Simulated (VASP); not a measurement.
Here is a VASP 6.6.1 calculation.

Contents of INCAR:

```
PREC = Accurate
ENCUT = 600
EDIFF = 1E-7
ISMEAR = 1
SIGMA = 0.2
LREAL = F
LASPH = T
NELM = 60
ALGO = Normal
ISIF = 3
LWAVE = F
LCHARG = F
GGA = CA
IBRION = 2
NSW = 60
EDIFFG = -0.01
KPAR = 4
```

File KPOINTS:

```
regular mesh
0
Gamma
  10 10 10
```

File POSCAR:

```
Ti4N3O
1.0
    4.2400000000      0.0000000000      0.0000000000
    0.0000000000      4.2400000000      0.0000000000
    0.0000000000      0.0000000000      4.2400000000
Ti N O
4 3 1
Direct
    0.0000000000      0.0000000000      0.0000000000
    0.0000000000      0.5000000000      0.5000000000
    0.5000000000      0.0000000000      0.5000000000
    0.5000000000      0.5000000000      0.0000000000
    0.5000000000      0.0000000000      0.0000000000
    0.0000000000      0.5000000000      0.0000000000
    0.0000000000      0.0000000000      0.5000000000
    0.5000000000      0.5000000000      0.5000000000
```

Potentials or basis: VASP PAW LDA potentials, release 64 (Ti_sv, N, O).

Run with:

```bash
$ cat potpaw_LDA.64/Ti_sv/POTCAR potpaw_LDA.64/N/POTCAR potpaw_LDA.64/O/POTCAR > POTCAR
$ mpirun -np 4 vasp_std > vasp.out
```

(1) What does it give for the space group after relaxing (to 0.05 Å)?

(2) Predict the relaxed cell.

(3) Estimate the relaxed volume.

Answers

(1) Pm-3m (No. 221).

(2) a = 4.178 Å, b = 4.178 Å, c = 4.178 Å, α = 90.00°, β = 90.00°, γ = 90.00°.

(3) 9.12 Å³/atom.

Caveat: an odd number of electrons without spin polarisation forces a metal; a magnetic or distorted state may lie lower.

The LDA cell relaxation behind this (8 atoms in its input) took 2.1 min on 4 MPI ranks of Intel Xeon Platinum 8488C (Sapphire Rapids). The host was shared, so the time is rough.
